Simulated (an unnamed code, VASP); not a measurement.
**Cross-check of SiTe2 between VASP and the unnamed code**

One calculation is typed for both programs; each brings its own data sets. How far apart do they land? The cell is generated by rule, not measured, and may not be a known phase. The cell is taken from a series of runs on this material, whose earlier steps may have relaxed, scaled, displaced or heated it; both programs get it as it stands.

Main program and level: unnamed code; plane waves, with VASP 6.6.1 beside it; r2SCAN.

The structure was built from a prototype and need not be the compound's stable phase.

### Step 1. The structure

The structure is orthorhombic, space group Pnnm (No. 58). Conventional cell: a = 6.484 Å, b = 6.484 Å, c = 4.022 Å, α = 90.00°, β = 90.00°, γ = 90.00°. Si has 6 Te at 2.73 to 2.79 Å nearest. Te has 3 Si at 2.73 to 2.79 Å nearest. Farther neighbours and most contacts between anions are not listed.

### Step 2. VASP: single point, r2SCAN, pair 1

With cell and atoms fixed, the geometry can't cause a difference; cores, projectors, grids and the points listed under the comparison can.

Lines of VASP's logs that name or quote its potential files are left out.

INCAR

```
SYSTEM = SiTe2
PREC = Accurate
ENCUT = 550
EDIFF = 1E-06
NELM = 120
ISMEAR = 1
SIGMA = 0.2
LREAL = .FALSE.
ALGO = Normal
METAGGA = R2SCAN
LASPH = .TRUE.
NBANDS = 22
LORBIT = 11
LWAVE = .FALSE.
LCHARG = .FALSE.
ISIF = 2
GGA_COMPAT = .FALSE.
LMIXTAU = .TRUE.
KPAR = 2
```

POSCAR

```
SiTe2
1.0
    6.4836180842      0.0000000000      0.0000000000
    0.0000000000      6.4836180842      0.0000000000
    0.0000000000      0.0000000000      4.0218749053
Si Te
2 4
Direct
    0.0000000000      0.0000000000      0.0000000000
    0.5000000000      0.5000000000      0.5000000000
    0.3369064375      0.2671077026      0.0000000000
    0.6630935625      0.7328922974      0.0000000000
    0.8369064375      0.2328922974      0.5000000000
    0.1630935625      0.7671077026      0.5000000000
```

KPOINTS

```
Automatic mesh
0
Gamma
6 6 12
0 0 0
```

Potentials, in the order of the species: Si and Te (PBE family, release 64).

Launch:

```bash
> mpirun -np 2 vasp_std
```

Numbers of over 12 decimals in the logs are rounded to 6 here.

Output:

```text
[banner, memory and clock lines left out]
running    2 mpi-ranks, on    1 nodes
 distrk:  each k-point on    1 cores,    2 groups
 distr:  one band on    1 cores,    1 groups

 POSCAR found type information on POSCAR SiTe
 POSCAR found :  2 types and       6 ions
|                                                                             |
|               ----> ADVICE to this user running VASP <----                  |
|                                                                             |
|     You enforced a specific xc type in the INCAR file but a different       |
|     [... a line on the potential file left out ...]
|     I HOPE YOU KNOW WHAT YOU ARE DOING!                                     |
|                                                                             |

 LDA part: xc-table for (None), standard interpolation
 POSCAR, INCAR and KPOINTS ok, starting setup
 FFT: planning ... GRIDC
 FFT: planning ... GRID_SOFT
 FFT: planning ... GRID
 WAVECAR not read
 entering main loop
       N       E                     dE             d eps       ncg     rms          rms(c)
DAV:   1     0.413746251404E+02    0.41375E+02   -0.12580E+04  4928   0.126E+03
DAV:   2    -0.111982009935E+03   -0.15336E+03   -0.14671E+03  6382   0.180E+02
DAV:   3    -0.122538098166E+03   -0.10556E+02   -0.10172E+02  6144   0.488E+01
DAV:   4    -0.122773148212E+03   -0.23505E+00   -0.23410E+00  6184   0.844E+00
DAV:   5    -0.122779898091E+03   -0.67499E-02   -0.67482E-02  6600   0.149E+00    0.106E+01
DAV:   6    -0.119153642223E+03    0.36263E+01   -0.31984E-01  5576   0.451E+00    0.763E+00
DAV:   7    -0.115664034245E+03    0.34896E+01   -0.19439E+00  5780   0.716E+00    0.391E+00
DAV:   8    -0.117234431519E+03   -0.15704E+01   -0.40430E-01  5390   0.432E+00    0.816E-01
DAV:   9    -0.117622825585E+03   -0.38839E+00   -0.17597E-01  5756   0.292E+00    0.618E-01
DAV:  10    -0.117695596641E+03   -0.72771E-01   -0.74746E-02  5354   0.225E+00    0.269E-01
DAV:  11    -0.117696517091E+03   -0.92045E-03   -0.16154E-02  5348   0.100E+00    0.283E-01
DAV:  12    -0.117694918403E+03    0.15987E-02   -0.45597E-03  5858   0.476E-01    0.172E-01
DAV:  13    -0.117700097345E+03   -0.51789E-02   -0.16680E-03  5798   0.298E-01    0.784E-02
DAV:  14    -0.117703232212E+03   -0.31349E-02   -0.15482E-03  5468   0.327E-01    0.368E-02
DAV:  15    -0.117703176926E+03    0.55287E-04   -0.59215E-05  5890   0.513E-02    0.373E-02
DAV:  16    -0.117703266072E+03   -0.89146E-04   -0.44811E-05  5366   0.601E-02    0.120E-02
DAV:  17    -0.117703294435E+03   -0.28364E-04   -0.17683E-05  5720   0.335E-02    0.506E-03
DAV:  18    -0.117703298821E+03   -0.43859E-05   -0.12864E-06  3654   0.964E-03    0.188E-03
DAV:  19    -0.117703299423E+03   -0.60238E-06   -0.48630E-07  3004   0.671E-03
   1 F= -.11770330E+03 E0= -.11770404E+03  d E =0.222002E-02
```

OUTCAR, selected parts (step 2):

```text
ion  position               nearest neighbor table
   1  0.000  0.000  0.000-   5 2.73   6 2.73   5 2.73   6 2.73   3 2.79   4 2.79
   2  0.500  0.500  0.500-   3 2.73   4 2.73   3 2.73   4 2.73   5 2.79   6 2.79
   3  0.337  0.267  0.000-   2 2.73   2 2.73   1 2.79
   4  0.663  0.733  0.000-   2 2.73   2 2.73   1 2.79
   5  0.837  0.233  0.500-   1 2.73   1 2.73   2 2.79
   6  0.163  0.767  0.500-   1 2.73   1 2.73   2 2.79

  LATTYP: Found a simple tetragonal cell.
 ALAT       =     6.4836180842
 C/A-ratio  =     0.6203133579

 Subroutine GETGRP returns: Found  8 space group operations
 (whereof  4 operations were pure point group operations)

The static configuration has the point symmetry C_2h.
 The point group associated with its full space group is D_2h.

 Found    112 irreducible k-points:

   k-points           NKPTS =    112   k-points in BZ     NKDIM =    112   number of bands    NBANDS=     22

   dimension x,y,z NGX =    50 NGY =   50 NGZ =   32
   dimension x,y,z NGXF=   100 NGYF=  100 NGZF=   64

   ENCUT  =  550.0 eV  40.42 Ry    6.36 a.u.  12.40 12.40  7.69*2*pi/ulx,y,z

   NELECT =      32.0000    total number of electrons

 k-points in reciprocal lattice and weights: Automatic mesh
   0.00000000  0.00000000  0.00000000       0.002
   0.16666667  0.00000000  0.00000000       0.005
   0.00000000  0.16666667  0.00000000       0.005
   0.33333333  0.00000000  0.00000000       0.005
   0.00000000  0.33333333  0.00000000       0.005
   0.50000000  0.00000000  0.00000000       0.002
   0.00000000  0.50000000  0.00000000       0.002
   0.16666667  0.16666667  0.00000000       0.009
   0.33333333  0.16666667  0.00000000       0.009
[...]
-0.33333333  0.50000000  0.50000000       0.005
   0.50000000  0.50000000  0.50000000       0.002

 average (electrostatic) potential at core
       1 -87.5173       2 -87.5173       3 -93.3089       4 -93.3089       5 -93.3089
       6 -93.3089

 E-fermi :   6.0325

 k-point     1 :       0.0000    0.0000    0.0000
  band No.  band energies     occupation
    ...
     11       4.0352      2.00000
     12       4.6265      2.00000
     13       4.9209      2.00000
     14       5.2686      2.00000
     15       5.8139      2.06455
     16       6.5145     -0.00343
     17       6.5478     -0.00163
     18       6.7530     -0.00000
     19       8.0764     -0.00000
     20       8.1788     -0.00000
    ...

 k-point     2 :       0.1667    0.0000    0.0000
  band No.  band energies     occupation
    ...
     12       4.3596      2.00000
     13       4.9811      2.00000
     14       5.3755      2.00003
     15       5.8011      2.06937
     16       5.8633      2.00165
     17       6.5592     -0.00125
     18       6.7387     -0.00001
     19       8.1852     -0.00000
     20       8.4584     -0.00000
     21       8.8688     -0.00000
    ...

 k-point     3 :       0.0000    0.1667    0.0000
  band No.  band energies     occupation
    ...
     11       3.7859      2.00000
     12       4.2992      2.00000
     13       5.0797      2.00000
     14       5.2907      2.00000
     15       5.6465      2.01992
     16       6.4792     -0.00700
     17       6.5479     -0.00163
     18       6.7162     -0.00001
     19       8.0041     -0.00000
     20       8.2388     -0.00000
    ...

  Total       -1.0414212     -0.7023907     -1.1330982      0.0000000      0.0000000      0.0000000
  in kB       -9.8690104     -6.6561936    -10.7377850      0.0000000      0.0000000      0.0000000
  external PRESSURE =      -9.0876630 kB  Pullay stress =       0.0000000 kB

  energy-cutoff  :      550.00
  volume of cell :      169.07
      direct lattice vectors                 reciprocal lattice vectors
     6.483618084  0.000000000  0.000000000     0.154234871  0.000000000  0.000000000
     0.000000000  6.483618084  0.000000000     0.000000000  0.154234871  0.000000000
     0.000000000  0.000000000  4.021874905     0.000000000  0.000000000  0.248640254

 POSITION                                       TOTAL-FORCE (eV/Angst)
 -----------------------------------------------------------------------------------
      0.00000      0.00000      0.00000         0.000000     -0.000000      0.000000
      3.24181      3.24181      2.01094         0.000000     -0.000000      0.000000
      2.18437      1.73182      0.00000         0.101096     -0.080531     -0.000000
      4.29925      4.75179      0.00000        -0.101096      0.080531      0.000000
      5.42618      1.50998      2.01094         0.101096      0.080531      0.000000
      1.05744      4.97363      2.01094        -0.101096     -0.080531      0.000000
 -----------------------------------------------------------------------------------
    total drift:                                0.000000     -0.000000     -0.000000

  FREE ENERGIE OF THE ION-ELECTRON SYSTEM (eV)
  ---------------------------------------------------
  free  energy   TOTEN  =      -117.7032994234 eV

  energy  without entropy=     -117.7055194463  energy(sigma->0) =     -117.70403943

 total charge
# of ion       s       p       d       tot
------------------------------------------
    1        0.786   0.691   0.000   1.477
    2        0.786   0.691   0.000   1.477
    3        1.399   1.954   0.039   3.392
    4        1.399   1.954   0.039   3.392
    5        1.399   1.954   0.039   3.392
    6        1.399   1.954   0.039   3.392
--------------------------------------------------
tot          7.167   9.197   0.158  16.522

[... 3 further parts left out ...]
```

The run ends at a pressure of -0.91 GPa, with forces up to 0.13 eV/Å.

### Step 3. The unnamed code: single point, r2SCAN, pair 1

The unnamed code runs on its default PAW (the set named soft_2) files.

The same cell, functional, mesh and smearing now go to the unnamed code, which takes its cutoff from its data sets.

input.yaml

```yaml
crystal:
  lattice:
    - [6.4836180842, 0.0, 0.0]
    - [0.0, 6.4836180842, 0.0]
    - [0.0, 0.0, 4.0218749053]
  atoms:
    - { symbol: Si, position: [0.0, 0.0, 0.0] }
    - { symbol: Si, position: [0.5, 0.5, 0.5] }
    - { symbol: Te, position: [0.3369064375, 0.2671077026, 0.0] }
    - { symbol: Te, position: [0.6630935625, 0.7328922974, 0.0] }
    - { symbol: Te, position: [0.8369064375, 0.2328922974, 0.5] }
    - { symbol: Te, position: [0.1630935625, 0.7671077026, 0.5] }
kpoints:
  mp_grid: { grid: [6, 6, 12] }
hamiltonian:
  xc: r2scan
scf:
  occupations: { method: methfessel_paxton, width: 0.2 }
output:
  forces: true
  stress: true
  eigenvalues: true
```

Launch:

```bash
> dft run input.yaml --threads 8 --pin off --max-ram 14336MiB --backend cpu --events-out ev --progress --plain --runs-dir out
```

Output:

```text
Engine: dft, aarch64-unknown-linux-gnu
Pseudopotentials: kind: paw
Pseudopotential: Si, paw, valence charge 4, recommended cutoff 500 eV (meta_gga), Si.paw
Pseudopotential: Te, paw, valence charge 16, recommended cutoff 500 eV (meta_gga), Te.paw
Functional definition: r2SCAN
  parameter k0 = 0.174
  parameter k1 = 0.065
  parameter a1 = 4.9479
  exchange = r2scan_x(k0 = k0, k1 = k1, a1 = a1)
  correlation = r2scan_c
Crystal: 6 atoms, lattice volume = 169.069 Å³
Basis set: ecut = 500 eV, 4307 PW (Γ), exchange–correlation on 192×192×120 points (64 copies of the dense FFT grid, shifted against one another)
Bands: 44, of which v1, the nominal top of the filled ones, is band 36 counted from 1 (35 counted from 0)
Symmetry: 8 space group operations
Space group: Pnnm (ITA 58), of the structure as read, at distance tolerance 5.5e-5 Å
k-points: 112 of 432
Non-local potential: Si, projectors of the file, l = 0: 2, l = 1: 2, l = 2: 2
Non-local potential: Te, projectors of the file, l = 0: 2, l = 1: 2, l = 2: 2, l = 3: 2
PAW form: soft (Blöchl's): semilocal exchange-correlation on the pseudo side does not see the compensation charge
PAW frozen core: Si, regenerated for the run's functional (the file was generated under x = pbe(κ = 0.804, μ = 0.219515), c = pbe(β = 0.066725))
PAW frozen core: Te, regenerated for the run's functional (the file was generated under x = pbe(κ = 0.804, μ = 0.219515), c = pbe(β = 0.066725))
PAW one-centre angular grid: Si, 302 points (default); XC on 160 Gauss nodes
PAW one-centre angular grid: Te, 590 points (default); XC on 160 Gauss nodes
Initial density: superposition of atomic densities (neutral atoms: chi_scale 0, normalization atom), corrected by the library's trained network
Initial wavefunctions: pseudopotential atomic-orbital guess
Functional: x = r2scan, c = r2scan; τ floored in thin density (d = 2e-4 eV/Å³)
SCF iter   1: F=—  HF=-29255.908590 eV  |F-HF|=—  |Δ(HF+E_count)|=         —  Δρ=5.62e-3  dr2=1.07e-1  dr2_τ=7.47e-3  ethr=1.77e-3  ⟨swp⟩=7.4  Hψ=20670  notcnv=0
preconditioner: auto → LDOS  [metal: Δε(μ)=0.004 eV  Ē_g=8.668 eV  σ=0.200 eV  W_gap=0.02  n_scr=38 (ndim 8)  ℏωp=16.2 eV  f_vac=0.012  D(μ)=2.29/eV (n_scr^D=10)  β→1.0]
SCF iter   2: F=—  HF=-29255.937210 eV  |F-HF|=—  |Δ(HF+E_count)|=   2.86e-2  S|Δr|=    0.00e0  Δρ=1.56e-3  dr2=9.37e-3  dr2_τ=3.03e-4  ethr=1.48e-4  ⟨swp⟩=2.0  Hψ=7322  notcnv=0  defer=5
SCF iter   3: F=—  HF=-29255.935685 eV  |F-HF|=—  |Δ(HF+E_count)|=   1.53e-3  S|Δr|=    0.00e0  Δρ=5.59e-4  dr2=7.29e-4  dr2_τ=1.78e-5  ethr=1.30e-5  ⟨swp⟩=3.0  Hψ=9963  notcnv=0  defer=5
SCF iter   4: F=—  HF=-29255.935536 eV  |F-HF|=—  |Δ(HF+E_count)|=   1.49e-4  S|Δr|=    0.00e0  Δρ=1.89e-4  dr2=5.90e-5  dr2_τ=3.32e-6  ethr=1.01e-6  ⟨swp⟩=2.0  Hψ=8756  notcnv=0  defer=5
SCF iter   5: F=—  HF=-29255.935552 eV  |F-HF|=—  |Δ(HF+E_count)|=   1.62e-5  S|Δr|=    0.00e0  Δρ=2.80e-5  dr2=1.15e-6  dr2_τ=7.06e-8  ethr=8.19e-8  ⟨swp⟩=2.0  Hψ=8773  notcnv=0  defer=5
SCF iter   6: F=—  HF=-29255.935554 eV  |F-HF|=—  |Δ(HF+E_count)|=   1.42e-6  S|Δr|=    0.00e0  Δρ=9.04e-6  dr2=1.84e-7  dr2_τ=4.97e-9  ethr=1.39e-10  ⟨swp⟩=11.4  Hψ=25037  notcnv=0
SCF iter   7: F=-29255.935554 eV  HF=-29255.935554 eV  |F-HF|=1.36e-9  |Δ(HF+E_count)|=   1.57e-8  S|Δr|=    0.00e0  Δρ=2.41e-6  dr2=9.62e-9  dr2_τ=5.27e-10  ethr=1.39e-10  ⟨swp⟩=5.1  Hψ=16812  notcnv=0
SCF 1 converged in 7 iterations: F = -29255.935554 eV  dr2 = 9.62e-9
  greatest PAW one-centre occupation: 0.997 electrons in one spin orbital (limit 2), on the Te atom at site 5 (counted from 0), in its partial waves of l = 2
SCF converged after 7 iterations
Stability not checked: this state was not tested for a lower state beside it, because cold or Methfessel-Paxton smearing, or corrected tetrahedra, fill the levels in a way that the test cannot read (fill_not_monotonic; see scf.lower_state_search)
Free energy (F): -29255.935554 eV
Harris-Foulkes:  -29255.935554 eV  (|F-HF|=1.36e-9)
Internal energy: -29255.937887 eV  (E = F + TS)
E sigma→0 (E₀):  -29255.936137 eV
Entropy (-TS):   0.002333 eV (0.389 meV/atom)
Fermi energy:    8.383772 eV
--- Per-component energies (eV) ---
  E_band       = -1081.116225
  E_kinetic    = 799.749493
  E_local      = -5219.868768  (includes V_loc(G=0)·N_el)
  E_nonlocal   = -1194.216588
  E_hartree    = 3308.332857
  E_xc         = -561.800786
  E_vxc        = -544.045962  (∫ρ·V_xc dr)
  E_paw        = -19784.142496  (= ΣΔE_a)
  E_vpaw       = -1570.677681  (= ΣTr[D̂ρ^β])
  E_aug_tail   = -0.000151  (compensation charges beyond the density's cutoff)
  E_vtau       = 31.281281  (kinetic-family band-sum trace: ∫τ·v_τ [+ j·A + Jᵃ·Aᵃ] dr)
  E_ewald      = -6604.978004
  E_core_change = 0.986556  (= ΣΔE_core)
  E_smearing   = 0.002333  (= −TS)
  E_closure    = -0.000000  (closes the sum)
  Σ components = -29255.935554   (vs F -29255.935554, Δ=0.00e0)
--- Forces (eV/Å), atoms counted from 1 ---
  atom   1  Si    -0.00000000     0.00000000     0.00000000
  atom   2  Si     0.00000000     0.00000000     0.00000000
  atom   3  Te     0.10388682    -0.07695294     0.00000000
  atom   4  Te    -0.10388682     0.07695294     0.00000000
  atom   5  Te     0.10388682     0.07695294     0.00000000
  atom   6  Te    -0.10388682    -0.07695294     0.00000000
  max |Σ_I F_I| component: 2.78e-17 eV/Å
--- Stress (GPa, compression-positive) ---
       -0.991776       0.000000       0.000000
        0.000000      -0.708419       0.000000
        0.000000       0.000000      -1.108930
  P = ⅓ Tr σ = -0.9364 GPa (-9.364 kbar)
--- Band table (eV; the first three rows and the last of 112) ---
  k-point 0: bands = [... 32 lower, 7.2717, 7.6201, 8.1601, 8.8686, 8.8981, 9.1039, 10.4301, 10.5363, ... 4 higher]
  k-point 1: bands = [... 32 lower, 7.1409, 7.7731, 8.3235, 8.8324, 9.0361, 9.2855, 10.7777, 10.8340, ... 4 higher]
  k-point 2: bands = [... 32 lower, 6.2690, 8.2723, 8.3333, 8.4792, 8.8586, 10.2069, 11.0806, 11.3395, ... 4 higher]
  k-point 111: bands = [... 32 lower, 7.1389, 7.1389, 7.8132, 7.8132, 8.1895, 8.1895, 11.3445, 11.3445, ... 4 higher]
```

Run time: 22 s. Hardware: 8 threads of Arm Neoverse N1, shared host; peak memory 1.5 GiB.

Reading the cycles: dr2 is the Hartree energy of the density residual (eV), the measure of convergence; HF is the Harris–Foulkes estimate of the energy, which meets the free energy F at convergence.

The run ends at a pressure of -0.94 GPa, with forces up to 0.13 eV/Å.

### Step 4. Comparison

Known differences besides the potentials themselves: VASP keeps PBE cores, the unnamed code makes them for the functional; the data sets hold 72 valence electrons in the unnamed code (on its default PAW (the set named soft_2) files) and 32 in VASP; the cutoff is 500 eV in the unnamed code and 550 eV in VASP. Total energies have different zeros and are not compared.

Both answers:

| quantity | unnamed code | VASP | difference |
| --- | --- | --- | --- |
| pressure (GPa) | -0.94 | -0.91 | -0.03 |

Forces (eV/Å; atoms numbered as in POSCAR):

| atom | unnamed code x, y, z | VASP x, y, z |
| --- | --- | --- |
| Si1 | 0.000, 0.000, 0.000 | 0.000, 0.000, 0.000 |
| Si2 | 0.000, 0.000, 0.000 | 0.000, 0.000, 0.000 |
| Te3 | 0.104, -0.077, 0.000 | 0.101, -0.081, 0.000 |
| Te4 | -0.104, 0.077, 0.000 | -0.101, 0.081, 0.000 |
| Te5 | 0.104, 0.077, 0.000 | 0.101, 0.081, 0.000 |
| Te6 | -0.104, -0.077, 0.000 | -0.101, -0.081, 0.000 |

The forces differ by 2.1 meV/Å r.m.s., which is 3.5 % of the r.m.s. force of 0.061 eV/Å (both taken over all components).

(Continued in part 2 of 2.)

[Lines on the potential files, build, host, timing and source positions are cut from VASP's logs without a mark.]

[Logs are printed without paths, hosts, clocks, repeated set-up lines and the standing remarks that a program may print on its own settings, such as how far it seeks lower states.]

[Hosts, paths, dates, database ids (printed as entryN), source tags and the programs' standing remarks are cut or masked in the printed files.]

[VASP runs that did not converge can be left out without a line of their own.]
